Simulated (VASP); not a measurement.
BAs (zinc blende): the PBEsol mean ε∞ (DFPT) against the volume, with the cell scaled uniformly; PBEsol's own equilibrium is at 13.631 Å³/atom. VASP (PAW), 520 eV cut-off, 15×15×15 Γ-centred mesh, Gaussian smearing of 0.010 eV, potentials B As.  Fit the value as a straight line in ln V.

```csv
V (Å³/atom),PBEsol mean ε∞ (DFPT)
12.405,9.56
12.814,9.65
13.222,9.76
13.631,9.88
14.04,10.01
14.449,10.16
```

Q: Fit the rows as the text says and predict the value at 11.996.

A: The slope against ln V is 3.93. The line misses the rows by up to 0.03 and gives 9.40 at 11.996. The run gave 9.47, +0.07 from the line, so the form doesn't hold that far.

Left out are failed runs and those whose mesh is unfit for this quantity.

The compound is BAs in the zinc blende structure.
